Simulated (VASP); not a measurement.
The system is HoO.

```
CELL_PARAMETERS angstrom
0.00000 2.75747 2.75747
2.75747 0.00000 2.75747
2.75747 2.75747 0.00000
ATOMIC_POSITIONS crystal
Ho 0.00000 0.00000 0.00000
Ho 0.50000 0.50000 0.50000
O 0.25000 0.25000 0.25000
O 0.75000 0.75000 0.75000
```

The cell comes from a database or a generator and needn't be the stable form of this composition.

Base run:

* Program: VASP 6.6.1
* Functional: PBE
* Potentials or basis: VASP PAW PBE potentials, release 64 (Ho, O)
* Cutoff: 520 eV
* k mesh: 6 × 6 × 6
* Occupations: gaussian, width 0.05 eV
* Spin: collinear spin, antiferromagnetic start
* Starting moments: [4.0, -4.0, 0.0, 0.0] μB
* Hubbard terms: Ho f U = 7 eV

Its results: band gap on the k mesh none (metal or under the smearing width); pressure 50.6 GPa; net moment 0.00 μB per cell; site moments Ho +3.92, -3.92; O +0.00 μB.

Question: The run is repeated on the same cell with these changes: hubbard terms from Ho f U = 7 eV to Ho f U = 4 eV; further incar settings from ALGO = Normal; EDIFF = 1e-06 to ALGO = Normal; EDIFF = 1e-06; NBANDS = 39. What comes out?

Answer: Band gap on the k mesh none (metal or under the smearing width); pressure 56.0 GPa; net moment 0.00 μB per cell; site moments Ho +3.22, -3.22; O +0.00 μB.

Caveats: the magnetic or orbital state may not be the lowest; the pressure on the cell as given is tens of GPa; spin-orbit coupling is left out, which moves the levels of the heavy elements.

Cost: of two timed runs behind this (PBE+U single point; inputs of 4 atoms), the shorter needed 2.5 min of wall time and the longer 3.6 min, on one MPI rank of AMD EPYC 9R45 (Zen 5). Launch command: `mpirun -np 1 vasp_std > vasp.out`. The hosts were shared with other jobs.
